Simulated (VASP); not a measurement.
# Ta2Co3Ge (P-4m2) in VASP: single point with PBE

Aim: the single point of Ta2Co3Ge with PBE.

Everything below comes from runs of VASP 6.6.1. Logs are shortened: lines on timing, memory, paths and dates and some standing lists are left out, and cuts for length are marked.

### Step 1. The cell of the first run

The structure is tetragonal, space group P-4m2 (No. 115). The conventional cell has a = 3.601 Å, b = 3.601 Å, c = 7.462 Å, α = 90.00°, β = 90.00°, γ = 90.00°. Within 2.7 Å of Ta (site symmetry 2mm) lie 4 Co at 2.05 to 2.11 Å and 2 Ge at 2.11 Å. Within 2.7 Å of Co (site symmetry 2mm) lie 2 Ta at 2.05 Å and 1 Co at 2.08 Å. Co (site symmetry -4m2) has 2 Co at 2.08 Å and 4 Ta at 2.11 Å and 4 Ge at 2.55 Å within 2.8 Å. Within 2.8 Å of Ge (site symmetry -4m2) lie 4 Ta at 2.11 Å and 4 Co at 2.55 Å.

The cell was generated, and may not be a known phase.

### Step 2. Single point, PBE, collinear spin, ferrimagnetic start

Input file INCAR:

```
SYSTEM = Ta2Co3Ge
PREC     = Accurate       ! precision mode
ENCUT    = 600            ! plane-wave cutoff, eV
EDIFF    = 1E-6           ! SCF threshold, eV
ISMEAR   = 0              ! smearing method
SIGMA    = 0.1            ! smearing width, eV
LREAL    = .False.        ! projectors in reciprocal space
LASPH    = .True.         ! aspherical terms in the spheres
NELM     = 200            ! most SCF steps
ALGO     = Normal         ! electronic algorithm
ISIF     = 2              ! what is computed and relaxed
LWAVE    = .False.        ! write WAVECAR
LCHARG   = .False.        ! write CHGCAR
ISPIN    = 2              ! spin polarisation
MAGMOM   = 0 0 3 -3 3 0   ! initial moments
LORBIT   = 11             ! projections on sites
LMAXMIX  = 4              ! l up to which the mixer works
GGA      = PE             ! functional
NBANDS   = 44             ! bands
GGA_COMPAT= .False.
```

Input file KPOINTS:

```
regular mesh
0
Gamma
  6 6 4
  0 0 0
```

Input file POSCAR:

```
Ta2Co3Ge
1.0
    3.6009863800      0.0000000000      0.0000000000
    0.0000000000      3.6009863800      0.0000000000
    0.0000000000      0.0000000000      7.4615335100
Ta Co Ge
2 3 1
Direct
    0.0000000000      0.5000000000      0.3515410200
    0.5000000000      0.0000000000      0.6484589800
    0.5000000000      0.5000000000      0.2208048700
    0.5000000000      0.5000000000      0.7791951300
    0.5000000000      0.5000000000      0.5000000000
    0.0000000000      0.0000000000      0.5000000000
```

Potentials or basis: VASP PAW PBE potentials, release 64 (Ta_pv, Co, Ge_d).

Run with:

```bash
cat potpaw_PBE.64/Ta_pv/POTCAR potpaw_PBE.64/Co/POTCAR potpaw_PBE.64/Ge_d/POTCAR > POTCAR
mpirun -np 1 vasp_std > vasp.out
```

OUTCAR:

```text
SYSTEM = Ta2Co3Ge
   PREC = Accurate
   ENCUT = 600
   EDIFF = 1E-6
   ISMEAR = 0
   LREAL = .False.
   LASPH = .True.
   NELM = 200
   ISIF = 2
   ISPIN = 2
   LORBIT = 11
   GGA = PE

 ion  position               nearest neighbor table
   1  0.000  0.500  0.352-   3 2.05   3 2.05   6 2.11   6 2.11   5 2.11   5 2.11   2 3.38   2 3.38
                             2 3.38   2 3.38
   2  0.500  0.000  0.648-   4 2.05   4 2.05   6 2.11   5 2.11   5 2.11   6 2.11   1 3.38   1 3.38
                             1 3.38   1 3.38
   3  0.500  0.500  0.221-   1 2.05   1 2.05   5 2.08
   4  0.500  0.500  0.779-   2 2.05   2 2.05   5 2.08
   5  0.500  0.500  0.500-   3 2.08   4 2.08   1 2.11   2 2.11   2 2.11   1 2.11   6 2.55   6 2.55
                             6 2.55   6 2.55
   6  0.000  0.000  0.500-   1 2.11   2 2.11   1 2.11   2 2.11   5 2.55   5 2.55   5 2.55   5 2.55

  LATTYP: Found a simple tetragonal cell.
 ALAT       =     3.6009863800
 C/A-ratio  =     2.0720804587

  Lattice vectors:

 A1 = (   3.6009863800,   0.0000000000,   0.0000000000)
 A2 = (   0.0000000000,   3.6009863800,   0.0000000000)
 A3 = (   0.0000000000,   0.0000000000,   7.4615335100)

Analysis of symmetry for initial positions (statically):
=====================================================================
 Subroutine PRICEL returns:
 Original cell was already a primitive cell.

 Routine SETGRP: Setting up the symmetry group for a
 simple tetragonal supercell.

 Subroutine GETGRP returns: Found  8 space group operations
 (whereof  8 operations were pure point group operations)
 out of a pool of 16 trial point group operations.

The static configuration has the point symmetry D_2d.

Analysis of symmetry for dynamics (positions and initial velocities):
=====================================================================
 Subroutine PRICEL returns:
 Original cell was already a primitive cell.

 Routine SETGRP: Setting up the symmetry group for a
 simple tetragonal supercell.

 Subroutine GETGRP returns: Found  8 space group operations
 (whereof  8 operations were pure point group operations)
 out of a pool of 16 trial point group operations.

The dynamic configuration has the point symmetry D_2d.

Analysis of structural, dynamic, and magnetic symmetry:
=====================================================================
 Subroutine PRICEL returns:
 Original cell was already a primitive cell.

 Routine SETGRP: Setting up the symmetry group for a
 simple tetragonal supercell.

 Subroutine GETGRP returns: Found  4 space group operations
 (whereof  4 operations were pure point group operations)
 out of a pool of 16 trial point group operations.

The overall configuration has the point symmetry C_2v.

 Subroutine INISYM returns: Found  4 space group operations
 (whereof  4 operations are pure point group operations),
 and found     1 'primitive' translations

----------------------------------------------------------------------------------------

                                     Primitive cell

  volume of cell :      96.7545

  direct lattice vectors                    reciprocal lattice vectors
     3.600986380  0.000000000  0.000000000     0.277701689  0.000000000  0.000000000
     0.000000000  3.600986380  0.000000000     0.000000000  0.277701689  0.000000000
     0.000000000  0.000000000  7.461533510     0.000000000  0.000000000  0.134020707

  length of vectors
     3.600986380  3.600986380  7.461533510     0.277701689  0.277701689  0.134020707

  position of ions in fractional coordinates (direct lattice)
     0.000000000  0.500000000  0.351541020
     0.500000000  0.000000000  0.648458980
     0.500000000  0.500000000  0.220804870
     0.500000000  0.500000000  0.779195130
     0.500000000  0.500000000  0.500000000
     0.000000000  0.000000000  0.500000000

  ion indices of the primitive-cell ions
   primitive index   ion index
                 1           1
                 2           2
                 3           3
                 4           4
                 5           5
[... 35 lines left out ...]
  0.500000  0.000000  0.000000      1.000000
[... 16 lines left out ...]
  0.000000  0.500000  0.250000      2.000000
  0.166667  0.166667  0.250000      8.000000
 [... further k-points ...]
   k-points           NKPTS =     48   k-points in BZ     NKDIM =     48   number of bands    NBANDS=     44
   number of dos      NEDOS =    301   number of ions     NIONS =      6
   total plane-waves  NPLWV =  54000
   dimension x,y,z NGX =    30 NGY =   30 NGZ =   60
   dimension x,y,z NGXF=    60 NGYF=   60 NGZF=  120
   ions per type =               2   3   1
   NGX,Y,Z   is equivalent  to a cutoff of  13.85, 13.85, 13.37 a.u.
   NGXF,Y,Z  is equivalent  to a cutoff of  27.70, 27.70, 26.74 a.u.
 SYSTEM =  Ta2Co3Ge
   PREC   = accura    normal or accurate (medium, high low for compatibility)
   ISTART =      0    job   : 0-new  1-cont  2-samecut
   ICHARG =      2    charge: 1-file 2-atom 10-const
   ISPIN  =      2    spin polarized calculation?
   LNONCOLLINEAR =      F non collinear calculations
   LSORBIT =      F    spin-orbit coupling
   LASPH  =      T    aspherical Exc in radial PAW
   ENCUT  =  600.0 eV  44.10 Ry    6.64 a.u.   7.19  7.19 14.90*2*pi/ulx,y,z
   NELM   =    200;   NELMIN=  2; NELMDL= -5     # of ELM steps
   EDIFF  = 0.1E-05   stopping-criterion for ELM
   LREAL  =      F    real-space projection
   EDIFFG = 0.1E-04   stopping-criterion for IOM
   NSW    =      0    number of steps for IOM
   IBRION =     -1    ionic relax: 0-MD 1-quasi-New 2-CG
   NFREE  =      0    steps in history (QN), initial steepest desc. (CG)
   ISIF   =      2    stress and relaxation
   ISYM   =      2    0-nonsym 1-usesym 2-fastsym
   POTIM  = 0.5000    time-step for ionic-motion
   TEBEG  =    0.0;   TEEND  =   0.0 temperature during run
   PSTRESS=    0.0 pullay stress
   NELECT =      63.0000    total number of electrons
   NUPDOWN=      -1.0000    fix difference up-down
   EMIN   =  10.00;   EMAX   =-10.00  energy-range for DOS
   EFERMI =   0.00;   METHOD = LEGACY
   ISMEAR =     0;   SIGMA  =   0.10  broadening in eV -4-tet -1-fermi 0-gaus
   EFERMI_NEDOS =   21; number of points for ismear=-14 and -15
   IALGO  =     38    algorithm
   IMIX   =      4    mixing-type and parameters
     AMIX     =   0.40;   BMIX     =  1.00
     AMIX_MAG =   1.60;   BMIX_MAG =  1.00
  volume/ion in A,a.u.               =      16.13       108.82
  Fermi-wavevector in a.u.,A,eV,Ry     =   1.418942  2.681412 27.393924  2.013397
  Thomas-Fermi vector in A             =   2.540015
   LORBIT       =     11    0 simple, 1 ext, 2 COOP (PROOUT), +10 PAW based schemes
   GGA     = PE    functional components
   LHFCALC =     F    Hartree Fock is set to
   AEXX    =    0.0000 exact exchange contribution
   IVDW    =     0    specifies the selected vdW correction
   LEPSILON=     F    determine dielectric tensor
   LRPA    =     F    only Hartree local field effects (RPA)
 spin polarized calculation
 Gauss-broadening in eV      SIGMA  =   0.10
  energy-cutoff  :      600.00
  volume of cell :       96.75
 maximum number of plane-waves:      3264
 NGX is ok and might be reduce to    30
   NGX = 15   NGY = 15   NGZ = 29

 number of electron      63.0000002 magnetization       0.1000776

 number of electron      63.0000003 magnetization      -0.0010902

 Free energy of the ion-electron system (eV)
  ---------------------------------------------------
  ext. energy  EPLUGINS =         0.00000000
  ---------------------------------------------------
  free energy    TOTEN  =       -26.58699494 eV

  energy without entropy =      -26.56922542  energy(sigma->0) =      -26.57811018

 E-fermi :   6.3515     XC(G=0): -11.1807

 val. band max:        6.3477184305   @ k =  -0.1667   0.3333   0.0000
 cond. band min:       6.3995286090   @ k =   0.0000   0.5000   0.2500
 fundamental gap:      0.0518101785
 Fermi energy:         6.3515374334

 spin component 1

 k-point     1 :       0.0000    0.0000    0.0000
  band No.  band energies     occupation
      1     -28.3818      1.00000
      2     -28.3223      1.00000
      3     -28.3222      1.00000
      4     -28.2491      1.00000
      5     -28.2490      1.00000
      6     -28.2299      1.00000
[... 1093 lines left out ...]
     42      12.8551      0.00000
     43      13.6395      0.00000

 [... further k-points ...]

 spin component 2

 k-point     1 :       0.0000    0.0000    0.0000
  band No.  band energies     occupation
      1     -28.3818      1.00000
      2     -28.3223      1.00000
      3     -28.3222      1.00000
      4     -28.2490      1.00000
      5     -28.2490      1.00000
      6     -28.2299      1.00000
[... 1093 lines left out ...]
     42      12.8548      0.00000
     43      13.6392      0.00000

 [... further k-points ...]

 [bands above 43 left out]

------------------------ aborting loop because EDIFF is reached ----------------------------------------

  FORCE on cell =-STRESS in cart. coord.  units (eV):
  Direction    XX          YY          ZZ          XY          YZ          ZX
  --------------------------------------------------------------------------------------
  -------------------------------------------------------------------------------------
  Total       63.4293151     63.4307954     64.7328615      0.0000000      0.0000000      0.0000000
  in kB     1050.3391484   1050.3636612   1071.9248440      0.0000000      0.0000000      0.0000000
  external PRESSURE =    1057.5425512 kB  Pullay stress =       0.0000000 kB

 VOLUME and BASIS-vectors are now :
 -----------------------------------------------------------------------------
  energy-cutoff  :      600.00
  volume of cell :       96.75
      direct lattice vectors                 reciprocal lattice vectors
     3.600986380  0.000000000  0.000000000     0.277701689  0.000000000  0.000000000
     0.000000000  3.600986380  0.000000000     0.000000000  0.277701689  0.000000000
     0.000000000  0.000000000  7.461533510     0.000000000  0.000000000  0.134020707

 POSITION                                       TOTAL-FORCE (eV/Angst)
 -----------------------------------------------------------------------------------
      0.00000      1.80049      2.62304         0.000000      0.000000    -12.572344
      1.80049      0.00000      4.83850         0.000000      0.000000     12.572252
      1.80049      1.80049      1.64754         0.000000      0.000000     -9.980266
      1.80049      1.80049      5.81399         0.000000      0.000000      9.980488
      1.80049      1.80049      3.73077         0.000000      0.000000     -0.000195
      0.00000      0.00000      3.73077         0.000000      0.000000      0.000066
 -----------------------------------------------------------------------------------
    total drift:                                0.000000      0.000000     -0.000034

  FREE ENERGIE OF THE ION-ELECTRON SYSTEM (eV)
  ---------------------------------------------------
  free  energy   TOTEN  =       -26.5869949422 eV

  energy  without entropy=      -26.5692254229  energy(sigma->0) =      -26.57811018

 total charge

# of ion       s       p       d       tot
------------------------------------------
    1        0.505   6.259   3.327  10.091
    2        0.505   6.259   3.327  10.091
    3        0.575   0.372   7.809   8.755
    4        0.575   0.372   7.809   8.755
    5        0.760   0.938   8.014   9.712
    6        1.323   1.962  10.300  13.585
--------------------------------------------------
tot          4.243  16.162  40.585  60.990

 magnetization (x)

# of ion       s       p       d       tot
------------------------------------------
    1        0.000   0.000   0.000   0.000
    2       -0.000  -0.000  -0.000  -0.000
    3       -0.000  -0.000  -0.000  -0.000
    4       -0.000  -0.000   0.000  -0.000
    5       -0.000   0.000  -0.000  -0.000
    6       -0.000  -0.000  -0.000  -0.000
--------------------------------------------------
tot         -0.000  -0.000  -0.000  -0.000
```

Run time: 12 min. Hardware: 1 thread of Intel Xeon 8259CL, shared host; peak memory 0.53 GiB.

What came out:

```
Free energy                                           : -26.5870 eV
Pressure                                              : 105.8 GPa
Largest force                                         : 12.572 eV/Å
Net moment                                            : 0.00 μB per cell
Valence electrons inside the program's atomic spheres : Ta 10.09; Co 8.76, 9.71 (each value once); Ge 13.59
```

Forces in eV/Å, atoms in the order of the input:
```
Ta    0.000   0.000 -12.572
Ta    0.000   0.000  12.572
Co    0.000   0.000  -9.980
Co    0.000   0.000   9.980
Co    0.000   0.000   0.000
Ge    0.000   0.000   0.000
```

Levels at points of the mesh, in eV from the Fermi level:
Spin up:
| k point | band 28 | band 29 | band 30 | band 31 | band 32 | band 33 | band 34 | band 35 |
| --- | --- | --- | --- | --- | --- | --- | --- | --- |
| (0.00, 0.00, 0.00) | -1.82 | -1.33 | -1.08 | -1.08 | -0.76 | -0.71 | 1.07 | 1.50 |
| (0.50, 0.00, 0.00) | -1.54 | -1.45 | -0.76 | -0.43 | 0.18 | 0.27 | 0.61 | 0.72 |
| (0.00, 0.50, 0.00) | -1.54 | -1.45 | -0.76 | -0.43 | 0.18 | 0.27 | 0.61 | 0.72 |
| (0.50, 0.50, 0.00) | -0.70 | -0.69 | 0.32 | 0.37 | 0.64 | 0.64 | 1.20 | 1.24 |
| (0.00, 0.00, 0.50) | -1.71 | -1.54 | -1.35 | -1.03 | -1.03 | -0.49 | 1.31 | 1.31 |
| (0.50, 0.00, 0.50) | -1.39 | -1.34 | -1.23 | -0.38 | -0.05 | 0.16 | 0.54 | 0.72 |
| (0.00, 0.50, 0.50) | -1.39 | -1.34 | -1.23 | -0.38 | -0.05 | 0.16 | 0.54 | 0.72 |
| (0.50, 0.50, 0.50) | -0.91 | -0.61 | 0.32 | 0.41 | 0.78 | 0.78 | 0.84 | 0.93 |
Spin down:
```
           k point  band 27  band 28  band 29  band 30  band 31  band 32  band 33  band 34  band 35  band 36
(0.00, 0.00, 0.00)    -1.82    -1.82    -1.33    -1.08    -1.08    -0.76    -0.71     1.07     1.50     1.50
(0.50, 0.00, 0.00)    -1.64    -1.54    -1.45    -0.76    -0.43     0.18     0.27     0.61     0.72     1.43
(0.00, 0.50, 0.00)    -1.64    -1.54    -1.45    -0.76    -0.43     0.18     0.27     0.61     0.72     1.43
(0.50, 0.50, 0.00)    -0.70    -0.70    -0.69     0.32     0.37     0.64     0.64     1.20     1.24     1.24
(0.00, 0.00, 0.50)    -1.81    -1.71    -1.54    -1.35    -1.03    -1.03    -0.49     1.31     1.31     1.67
(0.50, 0.00, 0.50)    -1.50    -1.39    -1.34    -1.23    -0.38    -0.05     0.16     0.54     0.72     1.67
(0.00, 0.50, 0.50)    -1.50    -1.39    -1.34    -1.23    -0.38    -0.05     0.16     0.54     0.72     1.67
(0.50, 0.50, 0.50)    -0.91    -0.91    -0.61     0.32     0.41     0.78     0.78     0.84     0.93     0.93
```

Caveat: the cell stands under pressure; the moments typed at the start vanished in this run; spin-orbit coupling is left out, which moves the levels of the heavy elements; forces of over 1 eV/Å act on the atoms, so gaps and moduli don't describe the material at rest.
